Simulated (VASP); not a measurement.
# WS2 (Tungstenite) with PBEsol: from relaxation to properties, part 7 of 8

How well does PBEsol reproduce what experiment finds for WS2 (Tungstenite)? The cell is relaxed first, and properties follow on it. The start is a cell from a database of measured crystal structures.

VASP 6.6.1, plane waves and PAW; the level of theory is named at each step.

So far, gap on the k-mesh (eV): step 2 (relaxing cell and atoms (PBEsol)) 1.21; step 5 (density of states (PBEsol)) 1.19; step 6 (vibrations at Γ (PBEsol)) 1.13; step 7 (dielectric tensor and Born charges (PBEsol)) 1.12.

The database entry behind the starting cell differs from later determinations by our own check (an axis about 1.4 % long against later determinations), so it need not match the best structure at ambient conditions.

### 8. Optical spectrum (PBEsol)

Level of this step: PBEsol; plane waves and PAW (W, S) (VASP).

LOPTICS sums transitions from filled to empty bands. NBANDS is raised for it.

The input, INCAR:

```
SYSTEM = WS2
PREC = Accurate
ENCUT = 400
EDIFF = 1E-06
NELM = 100
ISMEAR = 0
SIGMA = 0.05
LREAL = .FALSE.
ALGO = Normal
GGA = PS
NBANDS = 66
LASPH = .TRUE.
LORBIT = 11
LWAVE = .FALSE.
LCHARG = .FALSE.
KPAR = 4
LOPTICS = .TRUE.
NEDOS = 1500
CSHIFT = 0.1
```

The input, POSCAR:

```
WS2
1.0
    3.1432285506      0.0000000000      0.0000000000
   -1.5716142753      2.7221157747      0.0000000000
    0.0000000000      0.0000000000     12.6686441095
W S
2 4
Direct
    0.3333333333      0.6666666667      0.2500000000
    0.6666666667      0.3333333333      0.7500000000
    0.3333333333      0.6666666667      0.6262648156
    0.6666666667      0.3333333333      0.1262648156
    0.3333333333      0.6666666667      0.8737351844
    0.6666666667      0.3333333333      0.3737351844
```

The input, KPOINTS:

```
Automatic mesh
0
Gamma
10 10 3
0 0 0
```

Potentials, in the order of the species: W and S (PBE family, release 64).

Command:

```
$ mpirun -np 4 vasp_std
```

The log of the run:

```text
[... set-up lines as in an earlier step ...]
 entering main loop
       N       E                     dE             d eps       ncg     rms          rms(c)
DAV:   1     0.127028659007E+03    0.12703E+03   -0.11659E+04  3696   0.391E+02
DAV:   2    -0.448033828408E+02   -0.17183E+03   -0.15994E+03  4488   0.121E+02
DAV:   3    -0.532609128741E+02   -0.84575E+01   -0.83298E+01  4456   0.249E+01
DAV:   4    -0.533212457899E+02   -0.60333E-01   -0.60312E-01  4488   0.225E+00
DAV:   5    -0.533217413646E+02   -0.49557E-03   -0.49556E-03  4560   0.207E-01    0.416E+01
DAV:   6    -0.510883852899E+02    0.22334E+01   -0.10075E+00  5328   0.553E+00    0.176E+01
DAV:   7    -0.508028294347E+02    0.28556E+00   -0.61935E-01  4066   0.381E+00    0.944E+00
DAV:   8    -0.506744618402E+02    0.12837E+00   -0.23216E-01  4902   0.188E+00    0.725E-01
DAV:   9    -0.506672037057E+02    0.72581E-02   -0.37240E-02  4418   0.689E-01    0.953E-01
DAV:  10    -0.506677177656E+02   -0.51406E-03   -0.56498E-03  4310   0.175E-01    0.576E-01
DAV:  11    -0.506675730937E+02    0.14467E-03   -0.23417E-04  4294   0.478E-02    0.686E-01
DAV:  12    -0.506676297094E+02   -0.56616E-04   -0.19161E-04  4256   0.421E-02    0.219E-01
DAV:  13    -0.506676191431E+02    0.10566E-04   -0.38344E-05  4214   0.175E-02    0.101E-01
DAV:  14    -0.506676170723E+02    0.20708E-05   -0.24935E-06  4440   0.628E-03    0.757E-02
DAV:  15    -0.506676171831E+02   -0.11077E-06   -0.25747E-06  4180   0.417E-03
   1 F= -.50667617E+02 E0= -.50667617E+02  d E =-.966331E-11
 optical routines
 imaginary and real dielectric function
 recalculating local potential from charge density
 direction            1
 direction            2
 direction            3
```

Elapsed: 16 s, on 4 MPI ranks of Intel Xeon 6975P-C (Granite Rapids), shared host; peak memory 1.3 GiB; 64 s of CPU time.

From OUTCAR (step 8):

```text
   k-points           NKPTS =     28   k-points in BZ     NKDIM =     28   number of bands    NBANDS=     66

   NELECT =      36.0000    total number of electrons

 E-fermi :   6.1385

 k-point     1 :       0.0000    0.0000    0.0000
  band No.  band energies     occupation
    ...
     14       3.8868      2.00000
     15       3.8868      2.00000
     16       4.3299      2.00000
     17       4.8058      2.00000
     18       5.9380      2.00000
     19       8.4235      0.00000
     20       8.4235      0.00000
     21       8.4321      0.00000
     22       8.4321      0.00000
     23       8.5296      0.00000
    ...

  Total       -0.0562444     -0.0562444      0.0071631      0.0000000      0.0000000      0.0000000
  in kB       -0.8313375     -0.8313375      0.1058763      0.0000000      0.0000000      0.0000000
  external PRESSURE =      -0.5189329 kB  Pullay stress =       0.0000000 kB

 POSITION                                       TOTAL-FORCE (eV/Angst)
 -----------------------------------------------------------------------------------
     -0.00000      1.81474      3.16716        -0.000000      0.000000      0.000000
      1.57161      0.90737      9.50148        -0.000000      0.000000      0.000000
     -0.00000      1.81474      7.93393         0.000000      0.000000     -0.001406
      1.57161      0.90737      1.59960        -0.000000     -0.000000     -0.001406
     -0.00000      1.81474     11.06904         0.000000      0.000000      0.001406
      1.57161      0.90737      4.73472         0.000000     -0.000000      0.001406
 -----------------------------------------------------------------------------------
    total drift:                               -0.000000      0.000000     -0.000000

  FREE ENERGIE OF THE ION-ELECTRON SYSTEM (eV)
  ---------------------------------------------------
  free  energy   TOTEN  =       -50.6676171831 eV

  energy  without entropy=      -50.6676171831  energy(sigma->0) =      -50.66761718

 plasma frequency squared (from intraband transitions) (eV^2)
  --------------------------------------------------------------------------------------
       0.000       0.000       0.000
       0.000       0.000       0.000
       0.000       0.000       0.000

[... 8 parts as in an earlier step ...]

[... 8 further parts left out ...]
```

These are independent-particle spectra without excitons or local fields, and fine structure depends on the mesh and on CSHIFT.

This step gave:

```
electronic steps               : 15
bands                          : 66
irreducible k points           : 28
Fermi energy                   : 6.138 eV
pressure                       : -0.05189 GPa
conduction bottom at k         : 0.2, 0.2, 0
least direct gap at k          : 0.3, 0.3, 0
gap on the k-mesh              : 1.189 eV
least direct gap on the k-mesh : 2.202 eV
```

Imaginary dielectric function against photon energy; read off at these points:

| photon energy (eV) | xx | zz |
| --- | --- | --- |
| 0.00 | 0 | 0 |
| 0.50 | 0.103 | 0.0272 |
| 1.00 | 0.250 | 0.0600 |
| 1.50 | 0.570 | 0.109 |
| 2.00 | 2.41 | 0.215 |
| 2.29 | 11.8 | 0.406 |
| 2.50 | 9.89 | 0.804 |
| 2.79 | 22.6 | 3.42 |
| 3.00 | 17.8 | 4.03 |
| 3.50 | 16.9 | 3.42 |
| 4.00 | 15.6 | 4.17 |
| 4.50 | 14.2 | 6.02 |
| 5.00 | 12.5 | 9.86 |
| 5.50 | 10.4 | 12.4 |
| 6.00 | 8.40 | 16.1 |
| 6.25 | 9.77 | 19.2 |
| 6.50 | 10.4 | 12.9 |
| 7.00 | 7.57 | 7.24 |
| 7.50 | 6.29 | 6.41 |
| 8.00 | 4.59 | 7.79 |
| 8.50 | 4.49 | 9.32 |
| 9.00 | 4.59 | 13.5 |
| 9.50 | 4.15 | 8.12 |
| 9.88 | 5.31 | 7.29 |
| 10.00 | 4.89 | 6.87 |
| 10.50 | 4.04 | 6.01 |
| 11.00 | 4.39 | 4.68 |
| 11.50 | 4.60 | 3.64 |
| 12.00 | 3.31 | 3.21 |
| 12.50 | 3.16 | 2.04 |
| 13.00 | 2.58 | 2.18 |
| 13.50 | 2.57 | 1.63 |
| 14.00 | 1.84 | 2.07 |
| 14.50 | 2.39 | 2.47 |
| 15.00 | 1.62 | 2.04 |
| 15.50 | 1.38 | 1.36 |
| 16.00 | 1.36 | 1.11 |
| 16.50 | 1.06 | 0.785 |
| 17.00 | 0.913 | 0.576 |
| 17.50 | 0.721 | 0.650 |
| 18.00 | 0.682 | 0.490 |
| 18.50 | 0.608 | 0.410 |
| 19.00 | 0.599 | 0.415 |
| 19.50 | 0.401 | 0.430 |
| 20.00 | 0.371 | 0.341 |
| 20.50 | 0.245 | 0.309 |
| 21.00 | 0.262 | 0.221 |
| 21.50 | 0.273 | 0.221 |
| 22.00 | 0.192 | 0.233 |
| 22.50 | 0.196 | 0.185 |
| 23.00 | 0.195 | 0.180 |
| 23.50 | 0.189 | 0.179 |
| 24.00 | 0.229 | 0.138 |
| 24.50 | 0.190 | 0.144 |

Table of real dielectric function by photon energy:

| photon energy (eV) | xx | zz |
| --- | --- | --- |
| 0 | 13.9 | 8.80 |
| 1 | 15.0 | 9.09 |
| 2 | 22.1 | 10.3 |
| 3 | 10.7 | 10.7 |
| 4 | 8.14 | 11.4 |
| 5 | 0.651 | 12.4 |
| 6 | -0.564 | 7.87 |
| 7 | -3.36 | -1.27 |
| 8 | -2.53 | 3.32 |
| 9 | -1.25 | -0.528 |
| 10 | -1.21 | -3.24 |
| 11 | -0.535 | -3.60 |
| 12 | -1.95 | -3.23 |
| 13 | -1.64 | -2.41 |
| 14 | -1.47 | -1.18 |
| 15 | -1.60 | -1.92 |
| 16 | -1.30 | -1.89 |
| 17 | -1.12 | -1.23 |
| 18 | -0.841 | -0.942 |
| 19 | -0.704 | -0.678 |
| 20 | -0.568 | -0.469 |
| 21 | -0.306 | -0.325 |
| 22 | -0.200 | -0.173 |
| 23 | -0.0574 | -0.0860 |
| 24 | 0.0257 | 0.0286 |

Its static limit, 12.2, stands beside 10.8 from the response with local fields; local fields, the finite band count and the meshes make the difference. This mesh misses the point of the least direct gap (1.87 eV in the band run), so the true onset lies lower. The mean of ε2 over directions passes 5 % of its top at 1.86 eV, against a least direct gap of 2.20 eV on this mesh; what lies under the gap is the tail of the broadening by CSHIFT. The indirect gap (1.11 eV in the band run) doesn't show, since phonons are left out.

### 9. Core-level energies (PBEsol)

Core levels shift with the potential at each site, so they tell like atoms on unlike sites apart.

INCAR, as its differences from that of step 8:

```diff
@@ -10,3 +10,3 @@
 GGA = PS
-NBANDS = 66
+NBANDS = 24
 LASPH = .TRUE.
@@ -16,4 +16,2 @@
 KPAR = 4
-LOPTICS = .TRUE.
-NEDOS = 1500
-CSHIFT = 0.1
+ICORELEVEL = 1
```

POSCAR is that of step 8.

The input, KPOINTS:

```
Automatic mesh
0
Gamma
7 7 2
0 0 0
```

Command:

```
$ mpirun -np 4 vasp_std
```

The log of the run:

```text
[... set-up lines as in an earlier step ...]
 entering main loop
       N       E                     dE             d eps       ncg     rms          rms(c)
[... 2 cycles as in an earlier step ...]
DAV:   3    -0.530739488311E+02   -0.11488E+02   -0.11424E+02  1048   0.619E+01
DAV:   4    -0.533170089615E+02   -0.24306E+00   -0.24273E+00  1024   0.977E+00
DAV:   5    -0.533232088064E+02   -0.61998E-02   -0.61983E-02  1056   0.136E+00    0.416E+01
DAV:   6    -0.510968057443E+02    0.22264E+01   -0.93916E+00  1128   0.152E+01    0.187E+01
DAV:   7    -0.508005612122E+02    0.29624E+00   -0.32111E+00  1032   0.100E+01    0.890E+00
DAV:   8    -0.506762281129E+02    0.12433E+00   -0.44220E-01  1056   0.427E+00    0.136E+00
DAV:   9    -0.506710975171E+02    0.51306E-02   -0.64755E-02  1064   0.139E+00    0.581E-01
DAV:  10    -0.506694577649E+02    0.16398E-02   -0.14692E-02  1080   0.691E-01    0.346E-01
[... 1 cycle as in an earlier step ...]
DAV:  12    -0.506693877223E+02    0.12772E-04   -0.35746E-04  1048   0.124E-01    0.626E-02
DAV:  13    -0.506693902455E+02   -0.25231E-05   -0.43617E-05  1096   0.335E-02    0.125E-02
DAV:  14    -0.506693902024E+02    0.43100E-07   -0.17458E-06   768   0.792E-03
   1 F= -.50669390E+02 E0= -.50669390E+02  d E =-.410939E-15
```

It took 5.6 s on 4 MPI ranks; peak memory 0.84 GiB.

OUTCAR, selected parts (step 9):

```text
   NELECT =      36.0000    total number of electrons

 the core state eigenenergies are
   1-  1s -69457.4216  2s -11978.2131  2p -10471.8055  3s  -2750.9185  3p  -2305.0305
       3d  -1792.9917  4s   -559.3728  4p   -413.1537  4d   -228.0274  4f    -22.9060
       5s    -68.5104  5p    -32.6942
   2-  1s -69457.4216  2s -11978.2131  2p -10471.8055  3s  -2750.9185  3p  -2305.0305
       3d  -1792.9917  4s   -559.3728  4p   -413.1537  4d   -228.0274  4f    -22.9060
       5s    -68.5104  5p    -32.6942
   3-  1s  -2394.0522  2s   -200.1152  2p   -144.8892
   4-  1s  -2394.0522  2s   -200.1152  2p   -144.8892
   5-  1s  -2394.0522  2s   -200.1152  2p   -144.8892
   6-  1s  -2394.0522  2s   -200.1152  2p   -144.8892

 E-fermi :   6.1992

  Total       -0.0528912     -0.0528912     -0.0018512      0.0000000      0.0000000      0.0000000
  in kB       -0.7817748     -0.7817748     -0.0273615      0.0000000      0.0000000      0.0000000
  external PRESSURE =      -0.5303037 kB  Pullay stress =       0.0000000 kB

 POSITION                                       TOTAL-FORCE (eV/Angst)
 -----------------------------------------------------------------------------------
     -0.00000      1.81474      3.16716        -0.000000      0.000000     -0.000000
      1.57161      0.90737      9.50148         0.000000      0.000000     -0.000000
     -0.00000      1.81474      7.93393         0.000000      0.000000     -0.000278
      1.57161      0.90737      1.59960        -0.000000     -0.000000     -0.000278
     -0.00000      1.81474     11.06904         0.000000      0.000000      0.000278
      1.57161      0.90737      4.73472        -0.000000     -0.000000      0.000278
 -----------------------------------------------------------------------------------
    total drift:                               -0.000000      0.000000     -0.000000

  FREE ENERGIE OF THE ION-ELECTRON SYSTEM (eV)
  ---------------------------------------------------
  free  energy   TOTEN  =       -50.6693902024 eV

  energy  without entropy=      -50.6693902024  energy(sigma->0) =      -50.66939020

[... 16 parts as in an earlier step ...]

[... 1 further part left out ...]
```

These are scalar-relativistic Kohn-Sham levels of the ground state, with no core hole, so they are not binding energies.

This step gave:

```
electronic steps               : 14
bands                          : 24
irreducible k points           : 16
free energy (TOTEN)            : -50.6694 eV
Fermi energy                   : 6.199 eV
pressure                       : -0.05303 GPa
conduction bottom at k         : 0.1429, 0.1429, 0
least direct gap at k          : 0.1429, 0, 0
gap on the k-mesh              : 1.212 eV
least direct gap on the k-mesh : 2.402 eV
```

Kohn-Sham core levels. Core levels, by row:

| atom | shell | level below the valence-band top (eV) |
| --- | --- | --- |
| W1 | 1s | 69463 |
| W1 | 2s | 11984 |
| W1 | 2p | 10478 |
| W1 | 3s | 2757 |
| W1 | 3p | 2311 |
| W1 | 3d | 1799 |
| W1 | 4s | 565.3 |
| W1 | 4p | 419.1 |
| W1 | 4d | 234 |
| W1 | 4f | 28.84 |
| W1 | 5s | 74.45 |
| W1 | 5p | 38.63 |
| W2 | 1s | 69463 |
| W2 | 2s | 11984 |
| W2 | 2p | 10478 |
| W2 | 3s | 2757 |
| W2 | 3p | 2311 |
| W2 | 3d | 1799 |
| W2 | 4s | 565.3 |
| W2 | 4p | 419.1 |
| W2 | 4d | 234 |
| W2 | 4f | 28.84 |
| W2 | 5s | 74.45 |
| W2 | 5p | 38.63 |
| S3 | 1s | 2400 |
| S3 | 2s | 206.1 |
| S3 | 2p | 150.8 |
| S4 | 1s | 2400 |
| S4 | 2s | 206.1 |
| S4 | 2p | 150.8 |
| S5 | 1s | 2400 |
| S5 | 2s | 206.1 |
| S5 | 2p | 150.8 |
| S6 | 1s | 2400 |
| S6 | 2s | 206.1 |
| S6 | 2p | 150.8 |

Atoms of one element give levels within 0.1 eV of each other.

[end of part 7 of 8]

[Lines on the potential files, build, host, timing and source positions are cut from VASP's logs without a mark.]

[Logs are printed without paths, hosts, clocks, repeated set-up lines and the standing remarks that a program may print on its own settings, such as how far it seeks lower states.]

[Hosts, paths, dates, database ids (printed as entryN), source tags and the programs' standing remarks are cut or masked in the printed files.]

[A measured line is paired with the nearest computed mode of its activity, which favours agreement.]

[In band tables of VASP the shares of atoms and orbitals are scaled to a sum of 1 inside the atoms' spheres.]
